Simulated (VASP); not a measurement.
# CaBeBC (P3m1) in VASP: notebook

The runs below take CaBeBC through relaxation of cell and atoms, with PBE.

Program: VASP 6.6.1. These are calculated values, not measurements. Logs are shortened: lines on timing, memory, paths and dates and some standing lists are left out, and cuts for length are marked.

**1. Starting point**

Symmetry: P3m1, No. 156, trigonal system. The conventional cell has a = 3.309 Å, b = 3.309 Å, c = 5.130 Å, α = 90.00°, β = 90.00°, γ = 120.00°. Ca (site symmetry 3m) is surrounded by 3 C at 2.59 Å and 3 B at 2.73 Å. Around Be (site symmetry 3m) lie 3 C at 1.99 Å and 3 B at 2.10 Å. B (site symmetry 3m) has 1 C at 1.43 Å as nearest neighbours. Around C (site symmetry 3m) lie 1 B at 1.43 Å.

The cell was built by a generator and needn't be a form met in nature.

**2. Relaxation of cell and atoms, PBE**

File INCAR:

```
SYSTEM = CaBeBC
ALGO = Fast ; EDIFF = 1E-7
EDIFFG = -0.01 ; ENCUT = 900
GGA = PE ; IBRION = 2
ISIF = 3 ; ISMEAR = -1
LASPH = .TRUE. ; LCHARG = .FALSE.
LREAL = .FALSE. ; LWAVE = .FALSE.
NELM = 100 ; NSW = 60
PREC = Accurate ; SIGMA = 0.05
```

File KPOINTS:

```
k-points
0
G
  7 7 4
  0 0 0
```

File POSCAR:

```
CaBeBC
1.0
    3.3087300000      0.0000000000      0.0000000000
   -1.6543600000      2.8654400000      0.0000000000
    0.0000000000      0.0000000000      5.1304400000
Ca Be B C
1 1 1 1
Direct
    0.3333300000      0.6666700000      0.5285500000
    0.0000000000      0.0000000000      0.9787300000
    0.6666700000      0.3333300000      0.1480200000
    0.6666700000      0.3333300000      0.8683300000
```

Potentials or basis: VASP PAW PBE potentials, release 64 (Ca_sv, Be, B, C).

Launch:

```console
$ cat potpaw_PBE.64/Ca_sv/POTCAR potpaw_PBE.64/Be/POTCAR potpaw_PBE.64/B/POTCAR potpaw_PBE.64/C/POTCAR > POTCAR
$ mpirun -np 1 vasp_std > vasp.out
```

OUTCAR:

```text
SYSTEM = CaBeBC
   EDIFF = 1E-7
   EDIFFG = -0.01
   ENCUT = 900
   GGA = PE
   IBRION = 2
   ISIF = 3
   ISMEAR = -1
   LASPH = .TRUE.
   LREAL = .FALSE.
   NELM = 100
   NSW = 60
   PREC = Accurate

 ion  position               nearest neighbor table
   1  0.333  0.667  0.529-   4 2.59   4 2.59   4 2.59
   2  0.000  0.000  0.979-   4 1.99   4 1.99   4 1.99   3 2.10   3 2.10   3 2.10
   3  0.667  0.333  0.148-   4 1.43   2 2.10   2 2.10   2 2.10
   4  0.667  0.333  0.868-   3 1.43   2 1.99   2 1.99   2 1.99   1 2.59   1 2.59   1 2.59

  LATTYP: Found a hexagonal cell.
 ALAT       =     3.3087300000
 C/A-ratio  =     1.5505768074

  Lattice vectors:

 A1 = (   3.3087300000,   0.0000000000,   0.0000000000)
 A2 = (  -1.6543600000,   2.8654400000,   0.0000000000)
 A3 = (   0.0000000000,   0.0000000000,   5.1304400000)

Analysis of symmetry for initial positions (statically):
=====================================================================
 Subroutine PRICEL returns:
 Original cell was already a primitive cell.

 Routine SETGRP: Setting up the symmetry group for a
 hexagonal supercell.

 Subroutine GETGRP returns: Found  2 space group operations
 (whereof  2 operations were pure point group operations)
 out of a pool of 24 trial point group operations.

The static configuration has the point symmetry C_1h.

Analysis of symmetry for dynamics (positions and initial velocities):
=====================================================================
 Subroutine PRICEL returns:
 Original cell was already a primitive cell.

 Routine SETGRP: Setting up the symmetry group for a
 hexagonal supercell.

 Subroutine GETGRP returns: Found  2 space group operations
 (whereof  2 operations were pure point group operations)
 out of a pool of 24 trial point group operations.

The dynamic configuration has the point symmetry C_1h.

 Subroutine INISYM returns: Found  2 space group operations
 (whereof  2 operations are pure point group operations),
 and found     1 'primitive' translations

----------------------------------------------------------------------------------------

                                     Primitive cell

  volume of cell :      48.6415

  direct lattice vectors                    reciprocal lattice vectors
     3.308730000  0.000000000  0.000000000     0.302230765  0.174492744  0.000000000
    -1.654360000  2.865440000  0.000000000     0.000000000  0.348986543  0.000000000
     0.000000000  0.000000000  5.130440000     0.000000000  0.000000000  0.194915056
[... 105 lines left out ...]
   IALGO  =     68    algorithm
   IMIX   =      4    mixing-type and parameters
     AMIX     =   0.40;   BMIX     =  1.00
     AMIX_MAG =   1.60;   BMIX_MAG =  1.00
  volume/ion in A,a.u.               =      12.16        82.06
  Fermi-wavevector in a.u.,A,eV,Ry     =   1.196714  2.261461 19.485227  1.432124
  Thomas-Fermi vector in A             =   2.332647
   LORBIT       =      0    0 simple, 1 ext, 2 COOP (PROOUT), +10 PAW based schemes
   GGA     = PE    functional components
   LHFCALC =     F    Hartree Fock is set to
   AEXX    =    0.0000 exact exchange contribution
   IVDW    =     0    specifies the selected vdW correction
   LEPSILON=     F    determine dielectric tensor
   LRPA    =     F    only Hartree local field effects (RPA)
 conjugate gradient relaxation of ions
 non-spin polarized calculation
 RMM-DIIS sequential band-by-band and
  energy-cutoff  :      900.00
  volume of cell :       48.64
 maximum number of plane-waves:      3002
   NGX = 17   NGY = 17   NGZ = 25

--------------------------------------- Ionic step        1  -------------------------------------------

 number of electron      19.0000000 magnetization

 Free energy of the ion-electron system (eV)
  ---------------------------------------------------
  ext. energy  EPLUGINS =         0.00000000
  ---------------------------------------------------
  free energy    TOTEN  =       -21.56669996 eV

  energy without entropy =      -21.56125513  energy(sigma->0) =      -21.56397754

------------------------ aborting loop because EDIFF is reached ----------------------------------------

  FORCE on cell =-STRESS in cart. coord.  units (eV):
  Direction    XX          YY          ZZ          XY          YZ          ZX
  --------------------------------------------------------------------------------------
  -------------------------------------------------------------------------------------
  Total        0.0996812      0.0997106      0.1084885      0.0000259      0.0000233     -0.0000403
  in kB        3.2833446      3.2843127      3.5734428      0.0008525      0.0007662     -0.0013271
  external PRESSURE =       3.3803667 kB  Pullay stress =       0.0000000 kB
[... 139 lines left out ...]
--------------------------------------- Ionic step        5  -------------------------------------------

 number of electron      19.0000000 magnetization

 Free energy of the ion-electron system (eV)
  ---------------------------------------------------
  ext. energy  EPLUGINS =         0.00000000
  ---------------------------------------------------
  free energy    TOTEN  =       -21.56686168 eV

  energy without entropy =      -21.56139178  energy(sigma->0) =      -21.56412673

 E-fermi :   4.3692     XC(G=0): -10.3028

 val. band max:        4.2827422725   @ k =   0.4286  -0.0000   0.0000
 cond. band min:       4.4225483643   @ k =  -0.1429   0.4286   0.2500
 fundamental gap:      0.1398060917
 Fermi energy:         4.3691751864

 k-point     1 :       0.0000    0.0000    0.0000
  band No.  band energies     occupation
      1     -35.5616      2.00000
      2     -16.6479      2.00000
      3     -16.3820      2.00000
      4     -16.3820      2.00000
      5      -8.5748      2.00000
      6      -1.0584      2.00000
      7       0.4823      2.00000
      8       2.9166      2.00000
      9       2.9166      2.00000
     10       6.7607      0.00000
     11       8.7953      0.00000
     12       8.7961      0.00000
     13       9.0563      0.00000
[... 354 lines left out ...]
  band No.  band energies     occupation
      1     -35.5121      2.00000
      2     -16.7522      2.00000
      3     -16.5706      2.00000
      4     -16.4615      2.00000
      5      -7.8506      2.00000
      6      -0.9927      2.00000
      7      -0.0095      2.00000
      8       2.0120      2.00000
      9       2.5446      2.00000
     10       4.9751      0.00001
     11       7.0050      0.00000
     12       8.0036      0.00000
     13       9.0896      0.00000

 [... further k-points ...]
[... 5 lines left out ...]
  --------------------------------------------------------------------------------------
  -------------------------------------------------------------------------------------
  Total        0.0032639      0.0032728      0.0031258      0.0000076      0.0000039     -0.0000068
  in kB        0.1071600      0.1074493      0.1026246      0.0002510      0.0001281     -0.0002221
  external PRESSURE =       0.1057446 kB  Pullay stress =       0.0000000 kB
[... 19 lines left out ...]
  FREE ENERGIE OF THE ION-ELECTRON SYSTEM (eV)
  ---------------------------------------------------
  free  energy   TOTEN  =       -21.5668616765 eV

  energy  without entropy=      -21.5613917838  energy(sigma->0) =      -21.56412673

 reached required accuracy - stopping structural energy minimisation
```

CONTCAR:

```text
CaBeBC
   1.00000000000000
     3.3125929033773445    0.0000009546559333   -0.0000017981782114
    -1.6562906190961624    2.8687858281999437    0.0000017981737399
    -0.0000027888116888    0.0000016101204179    5.1351686963571028
  Ca              Be              B               C
     1     1     1     1
Direct
     0.3333313872141411    0.6666686127858688    0.5286082439541794
     0.0000008122904761    0.9999991877095296    0.9786485281142518
     0.6666689127023678    0.3333310872976246    0.1479547826047724
     0.6666688877930184    0.3333311122069738    0.8684184453268007

  0.00000000E+00  0.00000000E+00  0.00000000E+00
  0.00000000E+00  0.00000000E+00  0.00000000E+00
  0.00000000E+00  0.00000000E+00  0.00000000E+00
  0.00000000E+00  0.00000000E+00  0.00000000E+00
```

Wall time 3.4 min (1 thread of AMD EPYC 9R45 (Zen 5), shared host); peak memory 0.28 GiB.

Results:

```yaml
Free_energy: -21.5669 eV
Relaxed_volume: 12.20 Å³/atom
Relaxed_cell: a = 3.313 Å, b = 3.313 Å, c = 5.135 Å, α = 90.00°, β = 90.00°, γ = 120.00°
Space_group_after_relaxing_to_0.05_Å: P3m1 (No. 156)
Energy_gained_by_relaxing: 0.0 meV/atom
Ionic_steps: 5
Pressure_after_relaxing: 0.0 GPa
Largest_force_after_relaxing: 0.004 eV/Å
Band_gap_on_the_k_mesh: none (metal or under the smearing width)
```

Forces in eV/Å, atoms in the order of the input:
```
Ca   0.000  0.000  0.003
Be   0.000  0.000 -0.004
B    0.000  0.000  0.004
C    0.000  0.000 -0.004
```

The path:
```csv
step,energy change (eV),largest force (eV/Å),pressure (GPa),volume (Å³)
1,0.0000,0.0111,0.34,48.64
2,-0.0001,0.0780,-0.14,48.82
3,-0.0001,0.0435,0.05,48.75
4,-0.0001,0.0706,-0.03,48.87
5,-0.0002,0.0044,0.01,48.80
```

Final structure:
```
CELL_PARAMETERS angstrom
3.31259 0.00000 0.00000
-1.65629 2.86879 0.00000
0.00000 0.00000 5.13517
ATOMIC_POSITIONS crystal
Ca 0.33333 0.66667 0.52861
Be 0.00000 0.00000 0.97865
B 0.66667 0.33333 0.14795
C 0.66667 0.33333 0.86842
```

Levels at points of the mesh, in eV from the Fermi level:
| k point | band 6 | band 7 | band 8 | band 9 | band 10 | band 11 | band 12 | band 13 |
| --- | --- | --- | --- | --- | --- | --- | --- | --- |
| (0.00, 0.00, 0.00) | -5.43 | -3.89 | -1.45 | -1.45 | 2.39 | 4.43 | 4.43 | 4.69 |
| (0.00, 0.00, 0.50) | -6.80 | -1.69 | -1.37 | -1.37 | 1.52 | 3.31 | 3.31 | 4.96 |

**3. Relaxation of cell and atoms, PBE**

INCAR is that of step 2.

KPOINTS is that of step 2.

POSCAR is that of step 2.

Potentials or basis: VASP PAW PBE potentials, release 64 (Ca_pv, Be, B, C).

Launch:

```console
$ cat potpaw_PBE.64/Ca_pv/POTCAR potpaw_PBE.64/Be/POTCAR potpaw_PBE.64/B/POTCAR potpaw_PBE.64/C/POTCAR > POTCAR
$ mpirun -np 1 vasp_std > vasp.out
```

Wall time 2.1 min (1 thread of AMD EPYC 9R45 (Zen 5), shared host); peak memory 0.28 GiB.

It converged, with:

| Item | Value |
| --- | --- |
| Free energy | -21.5854 eV |
| Relaxed volume | 12.18 Å³/atom |
| Relaxed cell | a = 3.313 Å, b = 3.313 Å, c = 5.128 Å, α = 90.00°, β = 90.00°, γ = 120.00° |
| Space group after relaxing (to 0.05 Å) | P3m1 (No. 156) |
| Energy gained by relaxing | 0.0 meV/atom |
| Ionic steps | 4 |
| Pressure after relaxing | 0.0 GPa |
| Largest force after relaxing | 0.007 eV/Å |
| Band gap on the k mesh | none (metal or under the smearing width) |

Forces on the atoms (eV/Å):
```
Ca   0.000  0.000  0.003
Be   0.000  0.000 -0.001
B    0.000  0.000  0.005
C    0.000  0.000 -0.007
```

The path:
```csv
step,energy change (eV),largest force (eV/Å),pressure (GPa),volume (Å³)
1,0.0000,0.0275,0.16,48.64
2,0.0000,0.0683,-0.10,48.73
3,-0.0001,0.0287,0.01,48.69
4,-0.0001,0.0072,-0.02,48.73
```

Final structure:
```
Ca Be B C
1.0
     3.31259   -0.00001    0.00000
    -1.65630    2.86878    0.00000
     0.00000    0.00000    5.12826
Ca Be B C
1 1 1 1
Direct
  0.33333 0.66667 0.52875
  0.00000 0.00000 0.97856
  0.66667 0.33333 0.14812
  0.66667 0.33333 0.86820
```

Levels at points of the mesh, in eV from the Fermi level:
```csv
k point,band 6,band 7,band 8,band 9,band 10,band 11
"(0.00, 0.00, 0.00)",-3.89,-1.45,-1.45,2.42,4.45,4.46
"(0.00, 0.00, 0.50)",-1.69,-1.37,-1.37,1.54,3.32,3.32
```
